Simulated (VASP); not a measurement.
The cell holds one Sn (diamond) (110) slab, with vacuum along c, ions free to move until forces fall under 0.03 eV/Å, no reconstruction beyond this cell, dipole correction on. The symmetric start keeps the two atoms of each layer at equal height, so buckling of the surface chains, which could lower the energy and change the surface bands, was not tried.

Given:

```xyz
16
Lattice="6.6555 0.0000 0.0000 0.0000 4.7061 0.0000 0.0000 0.0000 34.2093" Properties=species:S:1:pos:R:3 pbc="T T T"
Sn     4.1751     2.3531    25.3474
Sn     5.8081     0.0000    25.3474
Sn     0.8122     0.0000    22.9914
Sn     2.5156     2.3531    22.9914
Sn     4.1618     2.3531    20.6306
Sn     5.8214     0.0000    20.6306
Sn     0.8316     0.0000    18.2790
Sn     2.4961     2.3531    18.2790
Sn     4.1594     2.3531    15.9304
Sn     5.8238     0.0000    15.9304
Sn     0.8341     0.0000    13.5787
Sn     2.4936     2.3531    13.5787
Sn     4.1399     2.3531    11.2179
Sn     5.8433     0.0000    11.2179
Sn     0.8474     0.0000     8.8620
Sn     2.4804     2.3531     8.8620
```

The numbers are results of PBE GGA, VASP's PBE PAW potentials (set 64) (plane waves; VASP), not measurements. Settings: 400 eV cut-off, 4×6×1 Γ-centred mesh, first-order Methfessel-Paxton smearing of 0.10 eV, potentials Sn_d.

Slab and bulk use different k-meshes, so the surface energy is good to a few per cent at best. Unless said otherwise, spin-orbit coupling is left out, though it shifts the bands of the heavy elements here.

- surface energy: 0.77 J/m²
- work function: 4.39 eV
- band gap (on the k-mesh): none (metal, semimetal or under 0.01 eV)

The cell is a thin slab with vacuum, built from Sn (diamond, grey tin, stable below 13 °C): (110) face.
